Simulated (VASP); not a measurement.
# BaTiO3 (Pm-3m) in VASP: notebook

The runs below take BaTiO3 through single point, with LDA.

Program: VASP 6.6.1. These are calculated values, not measurements. Logs are shortened: lines on timing, memory, paths and dates and some standing lists are left out, and cuts for length are marked.

### Step 1. The crystal as given

The structure is cubic, space group Pm-3m (No. 221). Conventional cell: a = 4.030 Å, b = 4.030 Å, c = 4.030 Å, α = 90.00°, β = 90.00°, γ = 90.00°. O (site symmetry 4/mmm) has 2 Ti at 2.02 Å as nearest neighbours. Ba (site symmetry m-3m) has 12 O at 2.85 Å as nearest neighbours. Around Ti (site symmetry m-3m) lie 6 O at 2.02 Å.

The cell was built by a generator and needn't be a form met in nature.

### Step 2. Single point, LDA

File INCAR:

```
SYSTEM = BaTiO3
ALGO = Normal
EDIFF = 1E-6
ENCUT = 520
GGA = CA
ISIF = 2
ISMEAR = 0
LASPH = .True.
LCHARG = .False.
LREAL = .False.
LWAVE = .False.
NBANDS = 28
NELM = 100
PREC = Accurate
SIGMA = 0.01
```

File KPOINTS:

```
k-points
0
Gamma
  6 6 6
  0 0 0
```

File POSCAR:

```
BaTiO3
1.0
    4.0300000000      0.0000000000      0.0000000000
    0.0000000000      4.0300000000      0.0000000000
    0.0000000000      0.0000000000      4.0300000000
O Ba Ti
3 1 1
Direct
    0.5000000000      0.5000000000      0.0000000000
    0.5000000000      0.0000000000      0.5000000000
    0.0000000000      0.5000000000      0.5000000000
    0.0000000000      0.0000000000      0.0000000000
    0.5000000000      0.5000000000      0.5000000000
```

Potentials or basis: VASP PAW LDA potentials, release 64 (O, Ba_sv, Ti_sv).

Run with:

```bash
$ cat potpaw_LDA.64/O/POTCAR potpaw_LDA.64/Ba_sv/POTCAR potpaw_LDA.64/Ti_sv/POTCAR > POTCAR
$ mpirun -np 1 vasp_std > vasp.out
```

OUTCAR:

```text
SYSTEM = BaTiO3
   EDIFF = 1E-6
   ENCUT = 520
   GGA = CA
   ISIF = 2
   ISMEAR = 0
   LASPH = .True.
   LREAL = .False.
   NELM = 100
   PREC = Accurate

 ion  position               nearest neighbor table
   1  0.500  0.500  0.000-   5 2.02   5 2.02   4 2.85   4 2.85   4 2.85   4 2.85
   2  0.500  0.000  0.500-   5 2.02   5 2.02   4 2.85   4 2.85   4 2.85   4 2.85
   3  0.000  0.500  0.500-   5 2.02   5 2.02   4 2.85   4 2.85   4 2.85   4 2.85
   4  0.000  0.000  0.000-   1 2.85   2 2.85   3 2.85   2 2.85   3 2.85   1 2.85   3 2.85   3 2.85
                             1 2.85   2 2.85   2 2.85   1 2.85   5 3.49   5 3.49   5 3.49   5 3.49
   5  0.500  0.500  0.500-   1 2.02   2 2.02   3 2.02   1 2.02   2 2.02   3 2.02   4 3.49   4 3.49
                             4 3.49   4 3.49   4 3.49   4 3.49   4 3.49   4 3.49

  LATTYP: Found a simple cubic cell.
 ALAT       =     4.0300000000

  Lattice vectors:

 A1 = (   4.0300000000,   0.0000000000,   0.0000000000)
 A2 = (   0.0000000000,   4.0300000000,   0.0000000000)
 A3 = (   0.0000000000,   0.0000000000,   4.0300000000)

Analysis of symmetry for initial positions (statically):
=====================================================================
 Subroutine PRICEL returns:
 Original cell was already a primitive cell.

 Routine SETGRP: Setting up the symmetry group for a
 simple cubic supercell.

 Subroutine GETGRP returns: Found 48 space group operations
 (whereof 48 operations were pure point group operations)
 out of a pool of 48 trial point group operations.

The static configuration has the point symmetry O_h .

Analysis of symmetry for dynamics (positions and initial velocities):
=====================================================================
 Subroutine PRICEL returns:
 Original cell was already a primitive cell.

 Routine SETGRP: Setting up the symmetry group for a
 simple cubic supercell.

 Subroutine GETGRP returns: Found 48 space group operations
 (whereof 48 operations were pure point group operations)
 out of a pool of 48 trial point group operations.

The dynamic configuration has the point symmetry O_h .

 Subroutine INISYM returns: Found 48 space group operations
 (whereof 48 operations are pure point group operations),
 and found     1 'primitive' translations

[... 93 lines left out ...]
   ENCUT  =  520.0 eV  38.22 Ry    6.18 a.u.   7.49  7.49  7.49*2*pi/ulx,y,z
   NELM   =    100;   NELMIN=  2; NELMDL= -5     # of ELM steps
   EDIFF  = 0.1E-05   stopping-criterion for ELM
   LREAL  =      F    real-space projection
   EDIFFG = 0.1E-04   stopping-criterion for IOM
   NSW    =      0    number of steps for IOM
   IBRION =     -1    ionic relax: 0-MD 1-quasi-New 2-CG
   NFREE  =      0    steps in history (QN), initial steepest desc. (CG)
   ISIF   =      2    stress and relaxation
   ISYM   =      2    0-nonsym 1-usesym 2-fastsym
   POTIM  = 0.5000    time-step for ionic-motion
   TEBEG  =    0.0;   TEEND  =   0.0 temperature during run
   PSTRESS=    0.0 pullay stress
   NELECT =      40.0000    total number of electrons
   NUPDOWN=      -1.0000    fix difference up-down
   EMIN   =  10.00;   EMAX   =-10.00  energy-range for DOS
   EFERMI =   0.00;   METHOD = LEGACY
   ISMEAR =     0;   SIGMA  =   0.01  broadening in eV -4-tet -1-fermi 0-gaus
   EFERMI_NEDOS =   21; number of points for ismear=-14 and -15
   IALGO  =     38    algorithm
   IMIX   =      4    mixing-type and parameters
     AMIX     =   0.40;   BMIX     =  1.00
     AMIX_MAG =   1.60;   BMIX_MAG =  1.00
  volume/ion in A,a.u.               =      13.09        88.34
  Fermi-wavevector in a.u.,A,eV,Ry     =   1.389280  2.625359 26.260590  1.930099
  Thomas-Fermi vector in A             =   2.513326
   LORBIT       =      0    0 simple, 1 ext, 2 COOP (PROOUT), +10 PAW based schemes
   GGA     = CA    functional components
   LHFCALC =     F    Hartree Fock is set to
   AEXX    =    0.0000 exact exchange contribution
   IVDW    =     0    specifies the selected vdW correction
   LEPSILON=     F    determine dielectric tensor
   LRPA    =     F    only Hartree local field effects (RPA)
 non-spin polarized calculation
 Gauss-broadening in eV      SIGMA  =   0.01
  energy-cutoff  :      520.00
  volume of cell :       65.45
 maximum number of plane-waves:      1791
 NGX is ok and might be reduce to    30
   NGX = 15   NGY = 15   NGZ = 15

 number of electron      39.9999975 magnetization

 Free energy of the ion-electron system (eV)
  ---------------------------------------------------
  ext. energy  EPLUGINS =         0.00000000
  ---------------------------------------------------
  free energy    TOTEN  =       -44.03568225 eV

  energy without entropy =      -44.03568225  energy(sigma->0) =      -44.03568225

 E-fermi :   3.4674     XC(G=0): -11.6327

 val. band max:        3.3630132648   @ k =   0.5000   0.5000   0.5000
 cond. band min:       4.9806633942   @ k =   0.0000   0.0000   0.0000
 fundamental gap:      1.6176501294
 Fermi energy:         3.4674068249

 k-point     1 :       0.0000    0.0000    0.0000
  band No.  band energies     occupation
      1     -52.6080      2.00000
      2     -29.2108      2.00000
      3     -29.2108      2.00000
      4     -29.2108      2.00000
      5     -21.3392      2.00000
      6     -13.1705      2.00000
[... 609 lines left out ...]
     27      10.8423      0.00000
     28      10.8423      0.00000

------------------------ aborting loop because EDIFF is reached ----------------------------------------

  FORCE on cell =-STRESS in cart. coord.  units (eV):
  Direction    XX          YY          ZZ          XY          YZ          ZX
  --------------------------------------------------------------------------------------
  -------------------------------------------------------------------------------------
  Total       -4.0923343     -4.0923343     -4.0923343     -0.0000000      0.0000000     -0.0000000
  in kB     -100.1766599   -100.1766599   -100.1766599     -0.0000000      0.0000000     -0.0000000
  external PRESSURE =    -100.1766599 kB  Pullay stress =       0.0000000 kB

 VOLUME and BASIS-vectors are now :
 -----------------------------------------------------------------------------
  energy-cutoff  :      520.00
  volume of cell :       65.45
      direct lattice vectors                 reciprocal lattice vectors
     4.030000000  0.000000000  0.000000000     0.248138958  0.000000000  0.000000000
     0.000000000  4.030000000  0.000000000     0.000000000  0.248138958  0.000000000
     0.000000000  0.000000000  4.030000000     0.000000000  0.000000000  0.248138958

 POSITION                                       TOTAL-FORCE (eV/Angst)
 -----------------------------------------------------------------------------------
      2.01500      2.01500      0.00000         0.000000      0.000000      0.000000
      2.01500      0.00000      2.01500         0.000000      0.000000      0.000000
      0.00000      2.01500      2.01500         0.000000      0.000000      0.000000
      0.00000      0.00000      0.00000         0.000000      0.000000      0.000000
      2.01500      2.01500      2.01500         0.000000      0.000000      0.000000
 -----------------------------------------------------------------------------------
    total drift:                                0.000000      0.000000     -0.000000

  FREE ENERGIE OF THE ION-ELECTRON SYSTEM (eV)
  ---------------------------------------------------
  free  energy   TOTEN  =       -44.0356822467 eV

  energy  without entropy=      -44.0356822467  energy(sigma->0) =      -44.03568225
```

stdout:

```text
POSCAR found type information on POSCAR O BaTi
 POSCAR found :  3 types and       5 ions
 scaLAPACK will be used
 LDA part: xc-table for (Slater(with rela. corr.)+CA(PZ))
 , standard interpolation
 POSCAR, INCAR and KPOINTS ok, starting setup
 FFT: planning ... GRIDC
 FFT: planning ... GRID_SOFT
 FFT: planning ... GRID
 WAVECAR not read
 entering main loop
```

It took 20 s on 1 thread of Intel Xeon 6975P-C (Granite Rapids), shared host; peak memory 0.17 GiB.

Results:

| Property | Result |
| --- | --- |
| Free energy | -44.0357 eV |
| Pressure | -10.0 GPa |
| Band gap on the k mesh | 1.62 eV, indirect (least direct gap 1.78 eV) |

Caveat: spin-orbit coupling is left out, which moves the levels of the heavy elements. A k mesh can miss the band edges.

### Step 3. Single point, LDA

This run uses another cell than the first one, of 12.58 Å³/atom, 0.961 times its volume.

File INCAR:

```
SYSTEM = BaTiO3
ALGO = Normal
EDIFF = 1E-7
ENCUT = 520
ISIF = 2
ISMEAR = 0
LASPH = .TRUE.
LCHARG = .FALSE.
LREAL = .FALSE.
LWAVE = .FALSE.
NBANDS = 28
NELM = 80
PREC = Accurate
SIGMA = 0.01
```

File KPOINTS:

```
k-points
0
G
  6 6 6
  0 0 0
```

Changes to POSCAR since step 2:

```diff
@@ -4,3 +4,3 @@
     0.0000000000      4.0300000000      0.0000000000
-    0.0000000000      0.0000000000      4.0300000000
+    0.0000000000      0.0000000000      3.8740950394
 O Ba Ti
```

Potentials or basis: VASP PAW LDA potentials, release 64 (O, Ba_sv, Ti_sv).

Run with:

```bash
$ cat potpaw_LDA.64/O/POTCAR potpaw_LDA.64/Ba_sv/POTCAR potpaw_LDA.64/Ti_sv/POTCAR > POTCAR
$ mpirun -np 1 vasp_std > vasp.out
```

It took 42 s on 1 thread of Intel Xeon 6975P-C (Granite Rapids), shared host; peak memory 0.19 GiB.

Results (log left out):

```
Free energy            : -44.0995 eV
Pressure               : -3.2 GPa
Band gap on the k mesh : 1.60 eV, indirect (least direct gap 1.73 eV)
```

Stress tensor (GPa, compression positive):
```
-6.10  0.00  0.00
 0.00 -6.10  0.00
 0.00  0.00  2.49
```

Levels at points of the mesh, in eV from the valence-band top:
| k point | band 18 | band 19 | band 20 | band 21 | band 22 | band 23 |
| --- | --- | --- | --- | --- | --- | --- |
| (0.00, 0.00, 0.00) | -0.18 | -0.18 | -0.13 | 1.60 | 1.68 | 1.68 |
| (0.50, 0.00, 0.00) | -1.77 | -0.76 | -0.73 | 1.83 | 3.39 | 3.41 |
| (0.50, 0.50, 0.00) | -1.13 | -1.13 | -0.22 | 3.41 | 3.41 | 3.79 |
| (0.00, 0.00, 0.50) | -1.97 | -0.79 | -0.79 | 1.81 | 3.75 | 3.75 |
| (0.50, 0.00, 0.50) | -0.80 | -0.78 | -0.12 | 3.41 | 3.76 | 4.04 |
| (0.50, 0.50, 0.50) | -0.10 | 0.00 | 0.00 | 4.10 | 4.31 | 4.31 |

Caveat: spin-orbit coupling is left out, which moves the levels of the heavy elements.
